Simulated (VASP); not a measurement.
# Br (P6_3/mmc) in VASP: a series of runs, part 2 of 2

VASP 6.6.1. The steps go on from the part before.

## Step 3: Single point, PBE

This run uses another cell than the first one, of 35.87 Å³/atom.

INCAR

```
PREC     = Accurate       # precision mode
ENCUT    = 520            # plane-wave cutoff, eV
EDIFF    = 1E-7           # SCF threshold, eV
ISMEAR   = -1             # smearing method
SIGMA    = 0.02           # smearing width, eV
LREAL    = False          # projectors in reciprocal space
LASPH    = True           # aspherical terms in the spheres
NELM     = 60             # most SCF steps
ALGO     = Normal         # electronic algorithm
ISIF     = 2              # what is computed and relaxed
LWAVE    = False          # write WAVECAR
LCHARG   = True           # write CHGCAR
GGA      = PE             # functional
LELF     = True           # ELF
LVHAR    = True         
NBANDS   = 14             # bands
```

KPOINTS

```
regular mesh
0
Gamma
  9 9 3
```

POSCAR

```
Br
1.0
    2.9974656157      0.0000000000      0.0000000000
   -1.4987328079      2.5958813702      0.0000000000
    0.0000000000      0.0000000000      9.2208117232
Br
2
Direct
    0.3333333333      0.6666666667      0.2500000000
    0.6666666667      0.3333333333      0.7500000000
```

Potentials or basis: VASP PAW PBE potentials, release 64 (Br).

Run with:

```
$ cat potpaw_PBE.64/Br/POTCAR > POTCAR
$ mpirun -np 1 vasp_std > vasp.out
```

OUTCAR:

```text
PREC = Accurate
   ENCUT = 520
   EDIFF = 1E-7
   ISMEAR = -1
   LREAL = False
   LASPH = True
   NELM = 60
   ISIF = 2
   GGA = PE

 ion  position               nearest neighbor table
   1  0.333  0.667  0.250-
   2  0.667  0.333  0.750-

  LATTYP: Found a hexagonal cell.
 ALAT       =     2.9974656157
 C/A-ratio  =     3.0762026676

  Lattice vectors:

 A1 = (   2.9974656157,   0.0000000000,   0.0000000000)
 A2 = (  -1.4987328079,   2.5958813702,   0.0000000000)
 A3 = (   0.0000000000,   0.0000000000,   9.2208117232)

Analysis of symmetry for initial positions (statically):
=====================================================================
 Subroutine PRICEL returns:
 Original cell was already a primitive cell.

 Routine SETGRP: Setting up the symmetry group for a
 hexagonal supercell.

 Subroutine GETGRP returns: Found 24 space group operations
 (whereof 12 operations were pure point group operations)
 out of a pool of 24 trial point group operations.

The static configuration has the point symmetry D_3d.
 The point group associated with its full space group is D_6h.

Analysis of symmetry for dynamics (positions and initial velocities):
=====================================================================
 Subroutine PRICEL returns:
 Original cell was already a primitive cell.

 Routine SETGRP: Setting up the symmetry group for a
 hexagonal supercell.

 Subroutine GETGRP returns: Found 24 space group operations
 (whereof 12 operations were pure point group operations)
 out of a pool of 24 trial point group operations.

The dynamic configuration has the point symmetry D_3d.
 The point group associated with its full space group is D_6h.

 Subroutine INISYM returns: Found 24 space group operations
 (whereof 12 operations are pure point group operations),
 and found     1 'primitive' translations

----------------------------------------------------------------------------------------

                                     Primitive cell

  volume of cell :      71.7477

  direct lattice vectors                    reciprocal lattice vectors
     2.997465616  0.000000000  0.000000000     0.333615170  0.192612808  0.000000000
    -1.498732808  2.595881370  0.000000000     0.000000000  0.385225616  0.000000000
     0.000000000  0.000000000  9.220811723     0.000000000  0.000000000  0.108450322

  length of vectors
     2.997465616  2.997465616  9.220811723     0.385225616  0.385225616  0.108450322

  position of ions in fractional coordinates (direct lattice)
     0.333333333  0.666666667  0.250000000
     0.666666667  0.333333333  0.750000000

  ion indices of the primitive-cell ions
   primitive index   ion index
                 1           1
                 2           2

----------------------------------------------------------------------------------------

 KPOINTS: regular mesh

Automatic generation of k-mesh.
 Grid dimensions read from file:
 generate k-points for:    9    9    3

 Generating k-lattice:

[... 22 lines left out ...]
  0.444444  0.000000  0.000000      6.000000
  0.111111  0.111111  0.000000      6.000000
[... 16 lines left out ...]
  0.333333  0.222222  0.333333     24.000000
  0.333333  0.333333  0.333333      4.000000
   k-points           NKPTS =     24   k-points in BZ     NKDIM =     24   number of bands    NBANDS=     14
   number of dos      NEDOS =    301   number of ions     NIONS =      2
   total plane-waves  NPLWV =  40320
   dimension x,y,z NGX =    24 NGY =   24 NGZ =   70
   dimension x,y,z NGXF=    48 NGYF=   48 NGZF=  140
   ions per type =               2
   NGX,Y,Z   is equivalent  to a cutoff of  13.31, 13.31, 12.62 a.u.
   NGXF,Y,Z  is equivalent  to a cutoff of  26.62, 26.62, 25.24 a.u.
 SYSTEM =  unknown system
   PREC   = accura    normal or accurate (medium, high low for compatibility)
   ISTART =      0    job   : 0-new  1-cont  2-samecut
   ICHARG =      2    charge: 1-file 2-atom 10-const
   ISPIN  =      1    spin polarized calculation?
   LNONCOLLINEAR =      F non collinear calculations
   LSORBIT =      F    spin-orbit coupling
   LASPH  =      T    aspherical Exc in radial PAW
   ENCUT  =  520.0 eV  38.22 Ry    6.18 a.u.   5.57  5.57 17.14*2*pi/ulx,y,z
   NELM   =     60;   NELMIN=  2; NELMDL= -5     # of ELM steps
   EDIFF  = 0.1E-06   stopping-criterion for ELM
   LREAL  =      F    real-space projection
   EDIFFG = 0.1E-05   stopping-criterion for IOM
   NSW    =      0    number of steps for IOM
   IBRION =     -1    ionic relax: 0-MD 1-quasi-New 2-CG
   NFREE  =      0    steps in history (QN), initial steepest desc. (CG)
   ISIF   =      2    stress and relaxation
   ISYM   =      2    0-nonsym 1-usesym 2-fastsym
   POTIM  = 0.5000    time-step for ionic-motion
   TEBEG  =    0.0;   TEEND  =   0.0 temperature during run
   PSTRESS=    0.0 pullay stress
   NELECT =      14.0000    total number of electrons
   NUPDOWN=      -1.0000    fix difference up-down
   EMIN   =  10.00;   EMAX   =-10.00  energy-range for DOS
   EFERMI =   0.00;   METHOD = LEGACY
   ISMEAR =    -1;   SIGMA  =   0.02  broadening in eV -4-tet -1-fermi 0-gaus
   EFERMI_NEDOS =   21; number of points for ismear=-14 and -15
   IALGO  =     38    algorithm
   IMIX   =      4    mixing-type and parameters
     AMIX     =   0.40;   BMIX     =  1.00
     AMIX_MAG =   1.60;   BMIX_MAG =  1.00
  volume/ion in A,a.u.               =      35.87       242.09
  Fermi-wavevector in a.u.,A,eV,Ry     =   0.949543  1.794377 12.267455  0.901632
  Thomas-Fermi vector in A             =   2.077836
   LORBIT       =      0    0 simple, 1 ext, 2 COOP (PROOUT), +10 PAW based schemes
   GGA     = PE    functional components
   LHFCALC =     F    Hartree Fock is set to
   AEXX    =    0.0000 exact exchange contribution
   IVDW    =     0    specifies the selected vdW correction
   LEPSILON=     F    determine dielectric tensor
   LRPA    =     F    only Hartree local field effects (RPA)
 non-spin polarized calculation
  energy-cutoff  :      520.00
  volume of cell :       71.75
 maximum number of plane-waves:      1972
 NGX is ok and might be reduce to    24
   NGX = 11   NGY = 11   NGZ = 35

 number of electron      14.0000000 magnetization

 Free energy of the ion-electron system (eV)
  ---------------------------------------------------
  ext. energy  EPLUGINS =         0.00000000
  ---------------------------------------------------
  free energy    TOTEN  =        -2.45430720 eV

  energy without entropy =       -2.44462758  energy(sigma->0) =       -2.44946739

 E-fermi :  -0.4014     XC(G=0):  -7.4782

 val. band max:       -0.4121265757   @ k =   0.2222   0.1111   0.0000
 cond. band min:      -0.3771172944   @ k =   0.4444   0.0000   0.0000
 fundamental gap:      0.0350092812
 Fermi energy:        -0.4013591816

 k-point     1 :       0.0000    0.0000    0.0000
  band No.  band energies     occupation
      1     -16.2019      2.00000
      2     -16.1757      2.00000
      3      -3.8434      2.00000
      4      -3.2653      2.00000
      5       1.3345      0.00000
      6       1.3345      0.00000
      7       1.3402      0.00000
      8       1.3402      0.00000
      9       4.5705      0.00000
     10       8.1668      0.00000
     11      10.2977      0.00000
     12      10.5973      0.00000
     13      10.9278      0.00000
     14      13.3725      0.00000
[... 377 lines left out ...]
      1     -13.8245      2.00000
      2     -13.8245      2.00000
      3      -4.2140      2.00000
      4      -4.2036      2.00000
      5      -4.2036      2.00000
      6      -4.1925      2.00000
      7      -1.1904      2.00000
      8      -1.1904      2.00000
      9       8.4907      0.00000
     10       8.7516      0.00000
     11       8.7516      0.00000
     12       9.2815      0.00000
     13      12.1666      0.00000
     14      12.1666      0.00000

------------------------ aborting loop because EDIFF is reached ----------------------------------------

  FORCE on cell =-STRESS in cart. coord.  units (eV):
  Direction    XX          YY          ZZ          XY          YZ          ZX
  --------------------------------------------------------------------------------------
  -------------------------------------------------------------------------------------
  Total        0.3405423      0.3405423     -0.0004466     -0.0000000      0.0000000      0.0000000
  in kB        7.6045493      7.6045493     -0.0099721     -0.0000000      0.0000000      0.0000000
  external PRESSURE =       5.0663755 kB  Pullay stress =       0.0000000 kB

 VOLUME and BASIS-vectors are now :
 -----------------------------------------------------------------------------
  energy-cutoff  :      520.00
  volume of cell :       71.75
      direct lattice vectors                 reciprocal lattice vectors
     2.997465616  0.000000000  0.000000000     0.333615170  0.192612808  0.000000000
    -1.498732808  2.595881370  0.000000000     0.000000000  0.385225616  0.000000000
     0.000000000  0.000000000  9.220811723     0.000000000  0.000000000  0.108450322

 POSITION                                       TOTAL-FORCE (eV/Angst)
 -----------------------------------------------------------------------------------
     -0.00000      1.73059      2.30520        -0.000000      0.000000     -0.000000
      1.49873      0.86529      6.91561         0.000000     -0.000000      0.000000
 -----------------------------------------------------------------------------------
    total drift:                               -0.000000      0.000000      0.000000

  FREE ENERGIE OF THE ION-ELECTRON SYSTEM (eV)
  ---------------------------------------------------
  free  energy   TOTEN  =        -2.4543072014 eV

  energy  without entropy=       -2.4446275844  energy(sigma->0) =       -2.44946739
```

Run time: 17 s. Hardware: 1 thread of Intel Xeon Platinum 8375C at 2.90GHz (Ice Lake), shared host; peak memory 0.18 GiB.

Results:

| Property | Result |
| --- | --- |
| Free energy | -2.4543 eV |
| Pressure | 0.5 GPa |
| Band gap on the k mesh | zero (bands 7 and 8 overlap by 3.08 eV) |

Stress tensor (GPa, compression positive):
```
0.76 0.00 0.00
0.00 0.76 0.00
0.00 0.00 0.00
```

Levels at points of the mesh, in eV from the Fermi level:
```tsv
k point	band 5	band 6	band 7	band 8	band 9	band 10
(0.00, 0.00, 0.00)	1.74	1.74	1.74	1.74	4.97	8.57
```

Caveat: this functional lacks dispersion, which binds layers or chains, so the pressure and a relaxed spacing across them are unreliable.

The gap in the log of VASP goes by the Fermi energy; the results here count the filled bands.